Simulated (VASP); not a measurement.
Computed with PBE GGA, VASP's PBE PAW potentials (set 64) (plane waves; VASP).

A VASP calculation is set up with these files.

File POSCAR:
```
Mg2Si
4.4969130
  0.0000000000   0.7071067449   0.7071067449
  0.7071067449   0.0000000000   0.7071067449
  0.7071067449   0.7071067449   0.0000000000
Mg Si
2 1
direct
  0.2500000000   0.2500000000   0.2500000000
  0.7500000000   0.7500000000   0.7500000000
  0.0000000000   0.0000000000   1.0000000000
```

**KPOINTS**
```
K-points
0
Gamma
 6 6 6
0 0 0
```

**INCAR**
```
! general
SYSTEM = Mg2Si
PREC   = Accurate
ENCUT  = 520
LREAL  = .False.
LASPH  = .True.

! electronic loop
EDIFF  = 1E-6
NELM   = 100
ALGO   = Normal

! smearing
ISMEAR = 0
SIGMA  = 0.05

! functional
GGA    = PE

! output
LWAVE  = .False.
LCHARG = .True.
```

POTCAR, in this order: Mg Si (PBE.64 set). Program: vasp_std.

The resulting files:

### OSZICAR
```
       N       E                     dE             d eps       ncg     rms          rms(c)
DAV:   1     0.357501175192E+01    0.35750E+01   -0.25863E+03   256   0.695E+02
DAV:   2    -0.921903332432E+01   -0.12794E+02   -0.12566E+02   384   0.625E+01
DAV:   3    -0.945825265660E+01   -0.23922E+00   -0.23922E+00   304   0.985E+00
DAV:   4    -0.945939685774E+01   -0.11442E-02   -0.11442E-02   440   0.859E-01
DAV:   5    -0.945939738730E+01   -0.52956E-06   -0.52971E-06   320   0.157E-02    0.351E+00
DAV:   6    -0.896511764463E+01    0.49428E+00   -0.12401E+00   272   0.464E+00    0.197E+00
DAV:   7    -0.889581758287E+01    0.69300E-01   -0.40316E-01   328   0.285E+00    0.919E-01
DAV:   8    -0.889572539955E+01    0.92183E-04   -0.10931E-02   288   0.779E-01    0.231E-01
DAV:   9    -0.889572274529E+01    0.26543E-05   -0.13542E-04   344   0.910E-02    0.159E-01
DAV:  10    -0.889580803640E+01   -0.85291E-04   -0.19384E-04   304   0.813E-02    0.604E-02
DAV:  11    -0.889580291430E+01    0.51221E-05   -0.75576E-06   304   0.149E-02    0.342E-02
DAV:  12    -0.889580111805E+01    0.17963E-05   -0.14349E-05   272   0.177E-02    0.500E-03
DAV:  13    -0.889580120689E+01   -0.88847E-07   -0.46625E-07   184   0.445E-03
   1 F= -.88958012E+01 E0= -.88957955E+01  d E =-.113443E-04
```

File OUTCAR:
```
------------------------ aborting loop because EDIFF is reached ----------------------------------------
  FORCE on cell =-STRESS in cart. coord.  units (eV):
  Direction    XX          YY          ZZ          XY          YZ          ZX
  --------------------------------------------------------------------------------------
  Total       -0.0062276     -0.0062276     -0.0062276     -0.0000000     -0.0000000     -0.0000000
  in kB       -0.1551692     -0.1551692     -0.1551692     -0.0000000     -0.0000000     -0.0000000
  external PRESSURE =      -0.1551692 kB  Pullay stress =       0.0000000 kB
  volume of cell :       64.30
      direct lattice vectors                 reciprocal lattice vectors
     0.000000000  3.179797514  3.179797514    -0.157242717  0.157242717  0.157242717
     3.179797514  0.000000000  3.179797514     0.157242717 -0.157242717  0.157242717
     3.179797514  3.179797514  0.000000000     0.157242717  0.157242717 -0.157242717
  FREE ENERGIE OF THE ION-ELECTRON SYSTEM (eV)
  ---------------------------------------------------
  free  energy   TOTEN  =        -8.8958012069 eV

  energy  without entropy=       -8.8957898626  energy(sigma->0) =       -8.89579553
```
(Selected blocks of OUTCAR.)

### OUTCAR
```
 val. band max:        3.5793142764   @ k =   0.0000   0.0000   0.0000

 cond. band min:       3.7851097885   @ k =   0.5000   0.5000   0.0000


 Fermi energy:         3.6822120258

 k-point     1 :       0.0000    0.0000    0.0000
  band No.  band energies     occupation
      1      -5.5153      2.00000
      2       3.5793      1.99639
      3       3.5793      1.99639
      4       3.5793      1.99639
      5       5.4304      0.00000
      6       6.1356      0.00000
      7       6.1356      0.00000
      8       6.1356      0.00000

 k-point     2 :       0.1667    0.0000    0.0000
  band No.  band energies     occupation
      1      -5.2692      2.00000
      2       1.8772      2.00000
      3       3.3326      2.00000
      4       3.3326      2.00000
      5       5.4861      0.00000
      6       6.5384      0.00000
      7       6.5384      0.00000
      8       7.3775      0.00000

 k-point     3 :       0.3333    0.0000    0.0000
  band No.  band energies     occupation
      1      -4.6133      2.00000
      2      -0.1627      2.00000
      3       3.0015      2.00000
      4       3.0015      2.00000
      5       5.0023      0.00000
      6       6.3873      0.00000
      7       6.3873      0.00000
      8       8.7788      0.00000

 k-point     4 :       0.5000    0.0000    0.0000
  band No.  band energies     occupation
      1      -4.0959      2.00000
      2      -1.1675      2.00000
      3       2.8789      2.00000
      4       2.8789      2.00000
      5       4.8202      0.00000
      6       6.1253      0.00000
      7       6.1253      0.00000
      8       8.5760      0.00000

 k-point     5 :       0.1667    0.1667    0.0000
  band No.  band energies     occupation
      1      -5.1864      2.00000
      2       2.1148      2.00000
      3       2.8159      2.00000
      4       2.8159      2.00000
      5       5.3362      0.00000
      6       6.3202      0.00000
      7       7.3486      0.00000
...
```

The compound is Mg2Si in the antifluorite structure. It was relaxed first.
